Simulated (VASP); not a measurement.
These are r2SCAN meta-GGA, VASP's PBE PAW potentials (set 64) (plane waves; VASP 6.6.1) values and carry that method's errors.

Gaps are without spin-orbit coupling.

```yaml
volume_per_atom: 11.46 Å^3/atom
band gap (over mesh and band path): 5.36 eV
smallest direct gap (over mesh and band path): 5.85 eV
```

Question: Which relaxed crystal gives these values?
(A) GaN, F-43m (216)
(B) SrCl2, Fm-3m (225)
(C) SiC, F-43m (216)
(D) BAsO4, I-4 (82)

Answer: D, BAsO4, I-4 (82)
